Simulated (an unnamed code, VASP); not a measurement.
# Cross-check of WSeS between VASP and the unnamed code, part 2 of 2

One calculation is typed for both programs; each brings its own data sets. How far apart do they land? The cell is taken from a series of runs on this material, whose earlier steps may have relaxed, scaled, displaced or heated it; both programs get it as it stands.

VASP 6.6.1 and the unnamed code.

So far: Set-up; VASP: zone-centre phonons, PBEsol.

### 3. The unnamed code: zone-centre phonons, PBEsol

Level of this step: the unnamed code beside VASP: Kohn-Sham DFT, plane waves, PBEsol (unnamed code).

The unnamed code runs on its PAW soft_1 files.

The same cell, functional and mesh now go to the unnamed code, which takes its cutoff from its data sets.

The input, input.yaml:

```yaml
crystal:
  lattice:
    - [3.3673460294, 0.0, 0.0]
    - [-1.6836730147, 2.9162072048, 0.0]
    - [0.0, 0.0, 30.4]
  atoms:
    - { symbol: W, position: [0.3333333333, 0.6666666667, 0.3297353575] }
    - { symbol: S, position: [0.6666666667, 0.3333333333, 0.3783364413] }
    - { symbol: Se, position: [0.6666666667, 0.3333333333, 0.2754808326] }
  periodic: [true, true, false]
kpoints:
  mp_grid: { grid: [12, 12, 1] }
hamiltonian:
  xc: pbesol
  pseudopotentials: { kind: paw, paw: { folder: soft_1 }, xc_functional: pbe }
scf:
  occupations: { method: fixed }
output:
  eigenvalues: true
phonons:
  method: dfpt
```

Command:

```console
$ dft run input.yaml --threads 4 --pin off --max-ram 16384MiB --backend cpu --events-out ev --progress --plain --runs-dir out
```

Numbers of over 12 decimals in the logs are rounded to 6 here.

Log:

```text
Engine: dft, aarch64-unknown-linux-gnu
Pseudopotentials: kind: paw
Pseudopotential: W, paw, valence charge 14, recommended cutoff 420 eV (normal), soft_1/W.paw
Pseudopotential: S, paw, valence charge 6, recommended cutoff 420 eV (normal), soft_1/S.paw
Pseudopotential: Se, paw, valence charge 16, recommended cutoff 420 eV (normal), soft_1/Se.paw
Functional definition: PBEsol
  exchange = pbesol_x
  correlation = pbesol_c
Crystal: 3 atoms, lattice volume = 298.524 Å³
Basis set: ecut = 420 eV, 5897 PW (Γ), exchange–correlation on 48×48×432 points (8 copies of the dense FFT grid, shifted against one another)
Bands: 22, of which v1, the nominal top of the filled ones, is band 18 counted from 1 (17 counted from 0)
Symmetry: 6 space group operations
k-points: 43 of 144 (irreducible under 2 space group operations, time reversal used)
Non-local potential: W, projectors of the file, l = 0: 3, l = 1: 2, l = 2: 2, l = 3: 1
Non-local potential: S, projectors of the file, l = 0: 2, l = 1: 2, l = 2: 1
Non-local potential: Se, projectors of the file, l = 0: 2, l = 1: 2, l = 2: 3, l = 3: 1
PAW form: soft (Blöchl's): semilocal exchange-correlation on the pseudo side does not see the compensation charge
PAW frozen core: W, regenerated for the run's functional, and the local potential with it (the file was generated under x = pbe(κ = 0.804, μ = 0.219515), c = pbe(β = 0.066725))
PAW frozen core: S, regenerated for the run's functional, and the local potential with it (the file was generated under x = pbe(κ = 0.804, μ = 0.219515), c = pbe(β = 0.066725))
PAW frozen core: Se, regenerated for the run's functional, and the local potential with it (the file was generated under x = pbe(κ = 0.804, μ = 0.219515), c = pbe(β = 0.066725))
PAW one-centre angular grid: W, 590 points (default); XC on 64 Gauss nodes
PAW one-centre angular grid: S, 110 points (default); XC on 64 Gauss nodes
PAW one-centre angular grid: Se, 590 points (default); XC on 64 Gauss nodes
Initial density: superposition of atomic densities (neutral atoms: chi_scale 0, normalization atom)
Initial wavefunctions: pseudopotential atomic-orbital guess
Functional: x = pbesol(κ = 0.804, μ = 0.123457), c = pbesol(β = 0.046)
SCF iter   1: F=—  HF=-16569.038154 eV  |F-HF|=—  |Δ(HF+E_count)|=         —  Δρ=1.82e-2  dr2=1.29e0  ethr=3.10e-3  ⟨swp⟩=7.7  Hψ=5433  notcnv=0  defer=75
preconditioner: auto → Resta (q_TF=auto, 1.918 Å⁻¹)  ε∞=2.2  [insulator: Δε(μ)=0.779 eV  Ē_g=8.487 eV  n_scr=18 (ndim 8)  ℏωp=9.1 eV  f_vac=0.767  ε∞_Penn≈2.2  vacuum switching on, ρ_ref=5.2e-3 e/Å³]
SCF iter   2: F=—  HF=-16568.764376 eV  |F-HF|=—  |Δ(HF+E_count)|=   2.74e-1  Δρ=8.64e-3  dr2=6.90e-1  ethr=3.10e-3  ⟨swp⟩=4.1  Hψ=2034  notcnv=0  defer=81
SCF iter   3: F=—  HF=-16568.737218 eV  |F-HF|=—  |Δ(HF+E_count)|=   2.72e-2  Δρ=5.95e-3  dr2=6.02e-1  ethr=1.92e-3  ⟨swp⟩=4.0  Hψ=1638  notcnv=0  defer=77
SCF iter   4: F=—  HF=-16568.675223 eV  |F-HF|=—  |Δ(HF+E_count)|=   6.20e-2  Δρ=2.54e-3  dr2=3.55e-2  ethr=1.67e-3  ⟨swp⟩=3.2  Hψ=1537  notcnv=0  defer=83
SCF iter   5: F=—  HF=-16568.675662 eV  |F-HF|=—  |Δ(HF+E_count)|=   4.40e-4  Δρ=1.42e-3  dr2=5.04e-3  ethr=9.86e-5  ⟨swp⟩=3.7  Hψ=1963  notcnv=0  defer=86
SCF iter   6: F=—  HF=-16568.674958 eV  |F-HF|=—  |Δ(HF+E_count)|=   7.05e-4  Δρ=3.10e-4  dr2=5.12e-4  ethr=1.40e-5  ⟨swp⟩=3.5  Hψ=2041  notcnv=0  defer=86
SCF iter   7: F=—  HF=-16568.674906 eV  |F-HF|=—  |Δ(HF+E_count)|=   5.19e-5  Δρ=1.13e-4  dr2=3.07e-5  ethr=1.42e-6  ⟨swp⟩=3.0  Hψ=1893  notcnv=0  defer=86
SCF iter   8: F=—  HF=-16568.674931 eV  |F-HF|=—  |Δ(HF+E_count)|=   2.55e-5  Δρ=3.01e-5  dr2=4.69e-6  ethr=8.53e-8  ⟨swp⟩=3.3  Hψ=2037  notcnv=0  defer=85
SCF iter   9: F=—  HF=-16568.674927 eV  |F-HF|=—  |Δ(HF+E_count)|=   4.16e-6  Δρ=1.52e-5  dr2=6.52e-7  ethr=1.30e-8  ⟨swp⟩=3.0  Hψ=1879  notcnv=0  defer=80
SCF iter  10: F=—  HF=-16568.674922 eV  |F-HF|=—  |Δ(HF+E_count)|=   5.56e-6  Δρ=4.38e-6  dr2=5.31e-8  ethr=1.81e-9  ⟨swp⟩=3.4  Hψ=1689  notcnv=0  defer=78
SCF iter  11: F=—  HF=-16568.674922 eV  |F-HF|=—  |Δ(HF+E_count)|=   3.21e-8  Δρ=7.42e-7  dr2=3.24e-9  ethr=1.48e-10  ⟨swp⟩=2.9  Hψ=1972  notcnv=0  defer=78
SCF iter  12: F=—  HF=-16568.674922 eV  |F-HF|=—  |Δ(HF+E_count)|=   3.53e-9  Δρ=2.92e-7  dr2=1.42e-9  ethr=9.01e-12  ⟨swp⟩=4.1  Hψ=2352  notcnv=0  defer=76
SCF iter  13: F=—  HF=-16568.674922 eV  |F-HF|=—  |Δ(HF+E_count)|=  3.31e-10  Δρ=1.76e-7  dr2=6.55e-10  ethr=3.94e-12  ⟨swp⟩=2.7  Hψ=1365  notcnv=0  defer=76
SCF iter  14: F=—  HF=-16568.674922 eV  |F-HF|=—  |Δ(HF+E_count)|=  4.66e-10  Δρ=1.09e-7  dr2=1.03e-10  ethr=1.82e-12  ⟨swp⟩=2.5  Hψ=1227  notcnv=0  defer=76
SCF iter  15: F=-16568.674922 eV  HF=-16568.674922 eV  |F-HF|=6.55e-11  |Δ(HF+E_count)|=  1.02e-10  Δρ=3.39e-8  dr2=4.72e-12  ethr=1.00e-12  ⟨swp⟩=19.6  Hψ=8747  notcnv=0
SCF 1 converged in 15 iterations: F = -16568.674922 eV  dr2 = 4.72e-12
  greatest PAW one-centre occupation: 1.000 electrons in one spin orbital (limit 2), on the Se atom at site 2 (counted from 0), in its partial waves of l = 2
DFPT response loops at Γ: preconditioner auto → none (the input reference at scf.mixing.eps_inf says where Resta's filter doesn't serve); β = 0.50; Broyden in place of MSR1
SCF converged after 15 iterations
Free energy (F): -16568.674922 eV
Harris-Foulkes:  -16568.674922 eV  (|F-HF|=6.55e-11)
Internal energy: -16568.674922 eV  (E = F + TS)
E sigma→0 (E₀):  -16568.674922 eV
Fermi energy:    -5.263642 eV
--- Per-component energies (eV) ---
  E_band       = -1148.448064
  E_kinetic    = 635.206766
  E_local      = -77020.118213  (includes V_loc(G=0)·N_el)
  E_nonlocal   = -340.596887
  E_hartree    = 38171.073177
  E_xc         = -437.132024
  E_vxc        = -402.284278  (∫ρ·V_xc dr)
  E_paw        = -11129.472837  (= ΣΔE_a)
  E_vpaw       = -362.801395  (= ΣTr[D̂ρ^β])
  E_aug_tail   = -0.000211  (compensation charges beyond the density's cutoff)
  E_ewald      = 33551.073049
  E_core_change = 1.292259  (= ΣΔE_core)
  E_smearing   = -0.000000  (= −TS)
  E_closure    = -0.000000  (closes the sum)
  Σ components = -16568.674922   (vs F -16568.674922, Δ=0.00e0)
--- Band table (eV; the first three rows and the last of 43) ---
  k-point 0: bands = [... 14 lower, -7.3262, -7.2276, -7.2276, -5.2636, -2.9402, -2.9402, -2.6044, -2.6044]
  k-point 1: bands = [... 14 lower, -7.7857, -7.3622, -6.9271, -5.3617, -3.1045, -2.8540, -2.7714, -2.7000]
  k-point 2: bands = [... 14 lower, -8.3862, -7.6251, -6.8497, -5.7055, -3.3687, -2.9956, -2.9819, -2.2984]
  k-point 42: bands = [... 14 lower, -8.8328, -8.7834, -7.2308, -6.2022, -3.6221, -3.0202, -2.3221, -1.0604]
--- Phonons (Γ-DFPT): 6 representative perturbations + reference, on 43 of 144 k-points (Σ response iterations 28) ---
  k mesh reduced under 2 symmetry operations, with k and −k counted as one. Each operation leaves every solved perturbation unchanged. A smaller set is not used because it would not reduce the number of displacements times k-points to solve
  ASR residual: 3.882e-5 → 0.000e0 eV/Å²; symmetrization residual: 6.716e-6 eV/Å²
  ASR residual per site (eV/Å²): 1.47e-5 3.88e-5 2.38e-5
  Γ frequencies (cm⁻¹): 0.00 0.00 0.00 193.77 193.77 273.81 308.89 308.89 397.40
  non-analytic LO–TO correction: not included (Born effective charges unavailable; polar crystals: no LO–TO splitting at Γ)
```

Elapsed: 79 s, on 4 threads of Arm Neoverse V1, shared host; peak memory 1.3 GiB.

Reading the cycles: dr2 is the Hartree energy of the density residual (eV), the measure of convergence; HF is the Harris–Foulkes estimate of the energy, which meets the free energy F at convergence.

### 4. Differences

Known differences besides the potentials themselves: fixed occupations in the unnamed code, narrow Gaussian smearing in VASP; the unnamed code cuts the interaction across the vacuum, VASP repeats the sheet without a dipole correction; the data sets hold 36 valence electrons in the unnamed code (on its PAW soft_1 files) and 18 in VASP; the cutoff is 420 eV in the unnamed code and 600 eV in VASP; the unnamed code makes its cores anew for this functional, VASP keeps those of its PBE data sets. Total energies have different zeros and are not compared.

Compared:

```tsv
quantity	unnamed code	VASP	difference
optical mode 1 to 2 (cm⁻¹)	193.8	194.3	-0.28 %
optical mode 3 (cm⁻¹)	273.8	275.3	-0.55 %
optical mode 4 to 5 (cm⁻¹)	308.9	310.2	-0.41 %
optical mode 6 (cm⁻¹)	397.4	399.7	-0.57 %
```

Modes are paired by rising frequency, not by their patterns, so a pair may set unlike modes beside each other; they are those without the splitting of longitudinal modes. Where the cell holds vacuum, a pressure given here is an average over it and none of the material.

### 5. Summary of results

```yaml
r_m_s_difference_of_the_optical_zone_centre_modes_each_program_s_sorted_by_frequency_zone_centre_phonons_pbesol: 1.4 cm⁻¹
difference_in_optical_mode_6_zone_centre_phonons_pbesol: -0.6 %
```

The r.m.s. difference of the optical zone-centre modes, each program's sorted by frequency is 1.4 cm⁻¹ (zone-centre phonons, PBEsol). The data sets hold unlike numbers of valence electrons (36 in the unnamed code and 18 in VASP), so part of the differences may come from the potentials. Among the rows given in per cent, the largest difference of the zone-centre phonons, PBEsol pair is in optical mode 6, -0.6 %. Such differences can come from data sets, numerical settings and the points named under the comparisons, not from the functional's error against experiment.

[Lines on the potential files, build, host, timing and source positions are cut from VASP's logs without a mark.]

[Logs are printed without paths, hosts, clocks, repeated set-up lines and the standing remarks that a program may print on its own settings, such as how far it seeks lower states.]

[Hosts, paths, dates, database ids (printed as entryN), source tags and the programs' standing remarks are cut or masked in the printed files.]

[VASP runs that did not converge can be left out without a line of their own.]
